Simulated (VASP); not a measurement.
LiC (space group Immm): the formation energy from VASP (plane waves, PAW) at several levels of theory. The compound is lithium acetylide, Li₂C₂, an ionic crystal of Li⁺ and C₂²⁻. The references are bcc Li and graphite at the same level; no temperature or zero-point terms are added. Neither level has a dispersion term, so the binding between graphite's layers, which enters the carbon reference, is unreliable.

```tsv
level	formation energy (eV/atom)
LDA	0.045
PBEsol	0.064
```

The cell of the LDA run:

```
LiC
1.0
   -1.75153     2.36980     2.59514
    1.75153    -2.36980     2.59514
    1.75153     2.36980    -2.59514
Li C
2 2
Direct
  0.73907   0.23907   0.50000
  0.26093   0.76093   0.50000
  0.86813   0.00000   0.86813
  0.13187   0.00000   0.13187
```

Only levels that ran to the end are used. Left out are those held back, those with too coarse a band path, GW runs whose mesh misses a band edge, hybrids' fits of cells that aren't cubic and levels without matching references; a question may draw on a part of the rest.
